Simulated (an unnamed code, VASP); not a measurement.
# Cross-check of Ta2CS2 (Ta2CS2 MXene bilayer, AB) between VASP and the unnamed code, part 2 of 2

Aim: how closely do two programs agree when they are given the same cell, functional and k mesh? Of the first pair: The structure shown is the start of the unnamed-code relaxation below; VASP solves that cell, so the two are compared at the walk's first step.

VASP 6.6.1 and the unnamed code.

So far: Starting point; the unnamed code: relaxation, PBE with D3(BJ).

### 3. VASP: single point, PBE with D3(BJ), start cell, pair 1

Level of this step: PBE with D3(BJ); plane waves and PAW (S, Ta_pv, C) (VASP).

The same cell, functional, mesh and smearing now go to VASP, with its own data sets.

Lines of VASP's logs that name or quote its potential files are left out.

INCAR

```
SYSTEM = Ta2CS2
PREC = Accurate
ENCUT = 520
EDIFF = 1E-06
NELM = 120
ISMEAR = -1
SIGMA = 0.05
LREAL = .FALSE.
ALGO = Normal
GGA = PE
IVDW = 12
NBANDS = 48
LASPH = .TRUE.
LORBIT = 11
LWAVE = .FALSE.
LCHARG = .FALSE.
ISIF = 2
LDIPOL = .TRUE.
IDIPOL = 3
DIPOL = 0.5 0.5 0.5
LVHAR = .TRUE.
GGA_COMPAT = .FALSE.
NELMDL = -8
KPAR = 2
```

POSCAR

```
Ta2CS2
1.0
    3.2260800000      0.0000000000      0.0000000000
   -1.6130400000      2.7938670000      0.0000000000
    0.0000000000      0.0000000000     61.4327960000
S Ta C
4 4 2
Direct
    0.3333333333      0.6666666666      0.3760206519
    0.6666666666      0.3333333333      0.4755830746
    0.6666666666      0.3333333333      0.5244169254
    0.9999999999      1.0000000000      0.6239793481
    0.6666666666      0.3333333333      0.4050812533
    0.3333333333      0.6666666666      0.4465224731
    0.9999999999      1.0000000000      0.5534775269
    0.6666666666      0.3333333333      0.5949187467
    0.9999999999      1.0000000000      0.4258018632
    0.3333333333      0.6666666666      0.5741981368
```

KPOINTS

```
Automatic mesh
0
Gamma
12 12 1
0 0 0
```

PAW data sets: S, Ta_pv and C (PBE family, release 64).

The run is started by

```sh
mpirun -np 2 vasp_std
```

Numbers of over 12 decimals in the logs are rounded to 6 here.

The program printed:

```text
[banner, memory and clock lines left out]
running    2 mpi-ranks, on    1 nodes
 distrk:  each k-point on    1 cores,    2 groups
 distr:  one band on    1 cores,    1 groups

 POSCAR found type information on POSCAR S TaC
 POSCAR found :  3 types and      10 ions
 LDA part: xc-table for (Slater+PW92), standard interpolation
|                                                                             |
|           W    W    AA    RRRRR   N    N  II  N    N   GGGG   !!!           |
|           W    W   A  A   R    R  NN   N  II  NN   N  G    G  !!!           |
|           W    W  A    A  R    R  N N  N  II  N N  N  G       !!!           |
|           W WW W  AAAAAA  RRRRR   N  N N  II  N  N N  G  GGG   !            |
|           WW  WW  A    A  R   R   N   NN  II  N   NN  G    G                |
|           W    W  A    A  R    R  N    N  II  N    N   GGGG   !!!           |
|                                                                             |
|     One of the lattice vectors is very long (>50 A), but AMIN is rather     |
|     large. This can spoil convergence since charge sloshing might occur     |
|     along the long lattice vector. If problems with convergence are         |
|     observed, try to decrease AMIN to a smaller value (e.g. 0.01).          |
|     Note: This warning only applies if the self-consistency cycle is        |
|     used.                                                                   |
|                                                                             |

 POSCAR, INCAR and KPOINTS ok, starting setup
 FFT: planning ... GRIDC
 FFT: planning ... GRID_SOFT
 FFT: planning ... GRID
 WAVECAR not read
 entering main loop
       N       E                     dE             d eps       ncg     rms          rms(c)
DAV:   1     0.592262215214E+03    0.59226E+03   -0.36307E+04  2312   0.126E+03
DAV:   2    -0.377850001816E+02   -0.63005E+03   -0.61751E+03  2416   0.290E+02
DAV:   3    -0.981902542204E+02   -0.60405E+02   -0.59527E+02  2192   0.843E+01
DAV:   4    -0.100707822731E+03   -0.25176E+01   -0.24946E+01  2416   0.181E+01
DAV:   5    -0.100797008891E+03   -0.89186E-01   -0.89023E-01  2448   0.315E+00
DAV:   6    -0.100800345166E+03   -0.33363E-02   -0.33330E-02  2456   0.586E-01
DAV:   7    -0.100800497681E+03   -0.15251E-03   -0.15248E-03  2472   0.121E-01
DAV:   8    -0.100800505857E+03   -0.81760E-05   -0.81747E-05  2320   0.259E-02    0.398E+01
DAV:   9    -0.909709232075E+02    0.98296E+01   -0.53626E+01  2240   0.274E+01    0.199E+01
DAV:  10    -0.907226919156E+02    0.24823E+00   -0.63964E+00  2200   0.939E+00    0.684E+00
DAV:  11    -0.905659476233E+02    0.15674E+00   -0.16667E+00  2408   0.703E+00    0.214E+00
DAV:  12    -0.905620898247E+02    0.38578E-02   -0.62487E-01  2576   0.537E+00    0.100E+00
DAV:  13    -0.905193369352E+02    0.42753E-01   -0.29546E-01  2624   0.366E+00    0.687E-01
DAV:  14    -0.905112561749E+02    0.80808E-02   -0.53095E-02  2352   0.156E+00    0.306E-01
[...]
DAV:  24    -0.905120411886E+02   -0.24768E-04   -0.14240E-06  1576   0.374E-03    0.147E-03
DAV:  25    -0.905120666345E+02   -0.25446E-04   -0.44607E-07  1384   0.208E-03    0.105E-03
DAV:  26    -0.905120739261E+02   -0.72916E-05   -0.10089E-07  1240   0.117E-03    0.775E-04
DAV:  27    -0.905120849492E+02   -0.11023E-04   -0.13407E-07  1248   0.101E-03    0.660E-04
DAV:  28    -0.905120903880E+02   -0.54387E-05   -0.15846E-07  1328   0.742E-04    0.316E-04
DAV:  29    -0.905120919310E+02   -0.15431E-05   -0.15987E-08  1152   0.364E-04    0.251E-04
DAV:  30    -0.905120940211E+02   -0.20900E-05   -0.26515E-08  1184   0.392E-04    0.205E-04
DAV:  31    -0.905120945034E+02   -0.48234E-06   -0.50531E-09  1152   0.219E-04
   1 F= -.94217379E+02 E0= -.94204830E+02  d E =-.250995E-01
```

From OUTCAR (step 3):

```text
ion  position               nearest neighbor table
   1  0.333  0.667  0.376-   5 2.58   5 2.58   5 2.58
   2  0.667  0.333  0.476-   6 2.58   6 2.58   6 2.58
   3  0.667  0.333  0.524-   7 2.58   7 2.58   7 2.58
   4  1.000  0.000  0.624-   8 2.58   8 2.58   8 2.58
   5  0.667  0.333  0.405-   9 2.26   9 2.26   9 2.26   1 2.58   1 2.58   1 2.58   6 3.15   6 3.15
                             6 3.15
   6  0.333  0.667  0.447-   9 2.26   9 2.26   9 2.26   2 2.58   2 2.58   2 2.58   5 3.15   5 3.15
                             5 3.15
   7  1.000  0.000  0.553-  10 2.26  10 2.26  10 2.26   3 2.58   3 2.58   3 2.58   8 3.15   8 3.15
                             8 3.15
   8  0.667  0.333  0.595-  10 2.26  10 2.26  10 2.26   4 2.58   4 2.58   4 2.58   7 3.15   7 3.15
                             7 3.15
   9  1.000  0.000  0.426-   6 2.26   5 2.26   5 2.26   6 2.26   5 2.26   6 2.26
  10  0.333  0.667  0.574-   7 2.26   8 2.26   7 2.26   8 2.26   8 2.26   7 2.26

  LATTYP: Found a hexagonal cell.
 ALAT       =     3.2260800000
 C/A-ratio  =    19.0425519516

 Subroutine GETGRP returns: Found 12 space group operations
 (whereof  6 operations were pure point group operations)

The static configuration has the point symmetry C_3v.
 The point group associated with its full space group is D_3d.

 Found     19 irreducible k-points:

   k-points           NKPTS =     19   k-points in BZ     NKDIM =     19   number of bands    NBANDS=     48

   dimension x,y,z NGX =    24 NGY =   24 NGZ =  480
   dimension x,y,z NGXF=    48 NGYF=   48 NGZF=  960

   ENCUT  =  520.0 eV  38.22 Ry    6.18 a.u.   6.00  6.00114.22*2*pi/ulx,y,z

   NELECT =      76.0000    total number of electrons

 k-points in reciprocal lattice and weights: Automatic mesh
   0.00000000  0.00000000  0.00000000       0.007
   0.08333333 -0.00000000  0.00000000       0.042
   0.16666667 -0.00000000  0.00000000       0.042
   0.25000000  0.00000000  0.00000000       0.042
   0.33333333  0.00000000  0.00000000       0.042
   0.41666667 -0.00000000  0.00000000       0.042
   0.50000000  0.00000000  0.00000000       0.021
   0.08333333  0.08333333  0.00000000       0.042
   0.16666667  0.08333333  0.00000000       0.083
[...]
0.33333333  0.25000000  0.00000000       0.083
   0.33333333  0.33333333  0.00000000       0.014

 dipolmoment           0.000000      0.000000     -0.000000 electrons x Angstroem

 average (electrostatic) potential at core
       1 -93.6098       2 -93.6418       3 -93.6418       4 -93.6098       5 -45.6744
       6 -45.6810       7 -45.6810       8 -45.6744       9 -57.2232      10 -57.2232

 E-fermi :  -1.9796

 k-point     1 :       0.0000    0.0000    0.0000
  band No.  band energies     occupation
    ...
     36      -2.2445      1.99003
     37      -2.2286      1.98632
     38      -2.2286      1.98632
     39      -1.9425      0.64518
     40      -1.9425      0.64518
     41      -1.8400      0.11551
     42      -1.8400      0.11551
     43      -0.2865      0.00000
     44      -0.2865      0.00000
     45      -0.2848      0.00000
    ...

 k-point     2 :       0.0833   -0.0000    0.0000
  band No.  band energies     occupation
    ...
     34      -2.9746      2.00000
     35      -2.7366      2.00000
     36      -2.7354      2.00000
     37      -2.6962      2.00000
     38      -2.4493      1.99983
     39      -1.7664      0.02774
     40      -1.6054      0.00112
     41      -1.5928      0.00087
     42      -1.5152      0.00018
     43      -0.3060      0.00000
    ...

 k-point     3 :       0.1667   -0.0000    0.0000
  band No.  band energies     occupation
    ...
     34      -3.5614      2.00000
     35      -3.1237      2.00000
     36      -3.0743      2.00000
     37      -3.0730      2.00000
     38      -2.9000      2.00000
     39      -1.7111      0.00925
     40      -1.4076      0.00002
     41      -1.3349      0.00001
     42      -1.2822      0.00000
     43      -0.3395      0.00000
    ...

 Edisp (eV)   -3.70528

  Total      -5.65867    -5.65867   -23.09367    -0.00000    -0.00000    -0.00000
  in kB     -16.37358   -16.37358   -66.82245    -0.00000    -0.00000    -0.00000
  external pressure =      -33.19 kB  Pullay stress =        0.00 kB

  energy-cutoff  :      520.00
  volume of cell :      553.71
      direct lattice vectors                 reciprocal lattice vectors
     3.226080000  0.000000000  0.000000000     0.309973714  0.178963422  0.000000000
    -1.613040000  2.793867000  0.000000000     0.000000000  0.357926845  0.000000000
     0.000000000  0.000000000 61.432796000     0.000000000  0.000000000  0.016277950

 POSITION                                       TOTAL-FORCE (eV/Angst)
 -----------------------------------------------------------------------------------
     -0.00000      1.86258     23.10000        -0.000000     -0.000000      1.958320
      1.61304      0.93129     29.21640         0.000000      0.000000     -2.232410
      1.61304      0.93129     32.21640        -0.000000     -0.000000      2.232410
      3.22608      0.00000     38.33280         0.000000      0.000000     -1.958320
      1.61304      0.93129     24.88527        -0.000000     -0.000000     -0.012807
     -0.00000      1.86258     27.43112         0.000000     -0.000000      0.045850
      3.22608      0.00000     34.00167        -0.000000     -0.000000     -0.045850
      1.61304      0.93129     36.54752         0.000000     -0.000000      0.012807
      3.22608      0.00000     26.15820         0.000000     -0.000000     -0.027028
     -0.00000      1.86258     35.27460         0.000000     -0.000000      0.027028
 -----------------------------------------------------------------------------------
    total drift:                                0.000001      0.000000      0.000000

  FREE ENERGIE OF THE ION-ELECTRON SYSTEM (eV)
  ---------------------------------------------------
  free  energy   TOTEN  =       -94.2173794583 eV

  energy  without entropy=      -94.1922800023  energy(sigma->0) =      -94.20482973

 vacuum level on the upper side and lower side of the slab         3.322         3.322

 total charge
# of ion       s       p       d       tot
------------------------------------------
    1        1.365   2.309   0.000   3.674
    2        1.371   2.307   0.000   3.678
    3        1.371   2.307   0.000   3.678
    4        1.365   2.309   0.000   3.674
    5        0.286   6.213   2.282   8.781
    6        0.287   6.212   2.282   8.781
    7        0.287   6.212   2.282   8.781
    8        0.286   6.213   2.282   8.781
    9        0.862   1.532   0.000   2.394
   10        0.862   1.532   0.000   2.394
--------------------------------------------------
tot          8.342  37.145   9.128  54.615

[... 3 further parts left out ...]
```

### 4. Side by side

Known differences besides the potentials themselves: the unnamed code cuts the interaction across the vacuum, VASP repeats the sheet with a dipole correction (LDIPOL); the data sets hold 84 valence electrons in the unnamed code (on its default PAW (the set named soft_2) files) and 76 in VASP; the cutoff is 420 eV in the unnamed code and 520 eV in VASP. Total energies have different zeros and are not compared.

Forces (eV/Å; atoms numbered as in POSCAR):

| atom | unnamed code x, y, z | VASP x, y, z |
| --- | --- | --- |
| S1 | 0.000, 0.000, 1.960 | 0.000, 0.000, 1.958 |
| S2 | 0.000, 0.000, -2.231 | 0.000, 0.000, -2.232 |
| S3 | 0.000, 0.000, 2.231 | 0.000, 0.000, 2.232 |
| S4 | 0.000, 0.000, -1.960 | 0.000, 0.000, -1.958 |
| Ta5 | 0.000, 0.000, 0.013 | 0.000, 0.000, -0.013 |
| Ta6 | 0.000, 0.000, 0.021 | 0.000, 0.000, 0.046 |
| Ta7 | 0.000, 0.000, -0.021 | 0.000, 0.000, -0.046 |
| Ta8 | 0.000, 0.000, -0.013 | 0.000, 0.000, 0.013 |
| C9 | 0.000, 0.000, -0.028 | 0.000, 0.000, -0.027 |
| C10 | 0.000, 0.000, 0.028 | 0.000, 0.000, 0.027 |

The forces differ by 9.2 meV/Å r.m.s., which is 1.2 % of the r.m.s. force of 0.767 eV/Å (both taken over all components). Where the cell holds vacuum, a pressure given here is an average over it and none of the material.

### 5. The unnamed code: relaxation, PBE with D3(BJ)

This run makes the geometry at which the two programs are then compared.

The structure compared here is the end of the unnamed-code relaxation.

This is the run of step 2 again, met here at its other cell.

### 6. VASP: single point, PBE with D3(BJ), relaxed cell, pair 2

The same cell, functional, mesh and smearing now go to VASP, with its own data sets.

INCAR is that of step 3.

POSCAR

```
Ta2CS2
1.0
    3.2567761041      0.0000000000      0.0000000000
   -1.6283880520      2.8204508406      0.0000000000
    0.0000000000      0.0000000000     61.4327961502
S Ta C
4 4 2
Direct
    0.3333333333      0.6666666666      0.3815063503
    0.6666666666      0.3333333333      0.4729847428
    0.6666666666      0.3333333333      0.5270152572
    0.9999999999      1.0000000000      0.6184936497
    0.6666666666      0.3333333333      0.4080041384
    0.3333333333      0.6666666666      0.4465763216
    0.9999999999      1.0000000000      0.5534236784
    0.6666666666      0.3333333333      0.5919958616
    0.9999999999      1.0000000000      0.4272541141
    0.3333333333      0.6666666666      0.5727458859
```

KPOINTS is that of step 3.

The run is started by

```sh
mpirun -np 2 vasp_std
```

The program printed:

```text
[banner, memory and clock lines left out]
running    2 mpi-ranks, on    1 nodes
[...]
LDA part: xc-table for (Slater+PW92), standard interpolation
 [... a notice as in an earlier step ...]

 POSCAR, INCAR and KPOINTS ok, starting setup
[...]
entering main loop
       N       E                     dE             d eps       ncg     rms          rms(c)
DAV:   1     0.597973754291E+03    0.59797E+03   -0.36263E+04  2320   0.126E+03
DAV:   2    -0.392223832943E+02   -0.63720E+03   -0.62595E+03  2448   0.290E+02
DAV:   3    -0.991686357333E+02   -0.59946E+02   -0.59284E+02  2152   0.845E+01
DAV:   4    -0.101535101743E+03   -0.23665E+01   -0.23463E+01  2416   0.180E+01
[...]
DAV:  28    -0.914595324035E+02   -0.29351E-05   -0.84439E-08  1216   0.655E-04    0.509E-04
DAV:  29    -0.914595337965E+02   -0.13930E-05   -0.26278E-08  1144   0.473E-04    0.210E-04
DAV:  30    -0.914595344504E+02   -0.65388E-06   -0.95577E-09  1120   0.249E-04
   1 F= -.95225303E+02 E0= -.95212232E+02  d E =-.261419E-01
```

OUTCAR, selected parts (step 6):

```text
 Edisp (eV)   -3.76577

  Total       0.18599     0.18599     0.14719     0.00000    -0.00000     0.00000
  in kB       0.52808     0.52808     0.41792     0.00000    -0.00000     0.00000
  external pressure =        0.49 kB  Pullay stress =        0.00 kB

 POSITION                                       TOTAL-FORCE (eV/Angst)
 -----------------------------------------------------------------------------------
      0.00000      1.88030     23.43700        -0.000000      0.000000     -0.007871
      1.62839      0.94015     29.05678        -0.000000      0.000000      0.004993
      1.62839      0.94015     32.37602         0.000000     -0.000000     -0.004993
      3.25678      0.00000     37.99579         0.000000      0.000000      0.007871
      1.62839      0.94015     25.06484        -0.000000      0.000000     -0.025728
      0.00000      1.88030     27.43443         0.000000      0.000000      0.024985
      3.25678      0.00000     33.99836        -0.000000      0.000000     -0.024985
      1.62839      0.94015     36.36796         0.000000      0.000000      0.025728
      3.25678      0.00000     26.24741         0.000000     -0.000000      0.002815
      0.00000      1.88030     35.18538        -0.000000      0.000000     -0.002815
 -----------------------------------------------------------------------------------
    total drift:                                0.000001      0.000000      0.000000

  FREE ENERGIE OF THE ION-ELECTRON SYSTEM (eV)
  ---------------------------------------------------
  free  energy   TOTEN  =       -95.2253027979 eV

  energy  without entropy=      -95.1991609282  energy(sigma->0) =      -95.21223186

[... 1 part as in an earlier step ...]

[... 2 further parts left out ...]
[key lines of the parts left out:]
E-fermi :  -2.0916
```

### 7. Side by side

What differs besides the data sets and the points named for the pairs above, as far as they apply: the data sets hold 84 valence electrons in the unnamed code (on its default PAW (the set named soft_2) files) and 76 in VASP. Total energies have different zeros and are not compared.

The largest component of a force difference here is 26 meV/Å. Where the cell holds vacuum, a pressure given here is an average over it and none of the material.

### 8. What came out

```
r.m.s. force difference (single point, PBE with D3(BJ), start cell, pair 1)   : 1.2 % of the r.m.s. force
r.m.s. force difference (single point, PBE with D3(BJ), relaxed cell, pair 2) : 9.7 meV/Å
```

The r.m.s. force difference is 9.7 meV/Å (single point, PBE with D3(BJ), relaxed cell, pair 2), within the 12 meV/Å picked in this series as the mark of a large difference. The data sets hold unlike numbers of valence electrons (84 in the unnamed code and 76 in VASP), so part of the differences may come from the potentials. How closely two codes agree says nothing of how well the functional describes the real material.

[Lines on the potential files, build, host, timing and source positions are cut from VASP's logs without a mark.]

[Logs are printed without paths, hosts, clocks, repeated set-up lines and the standing remarks that a program may print on its own settings, such as how far it seeks lower states.]

[Hosts, paths, dates, database ids (printed as entryN), source tags and the programs' standing remarks are cut or masked in the printed files.]

[VASP runs that did not converge can be left out without a line of their own.]
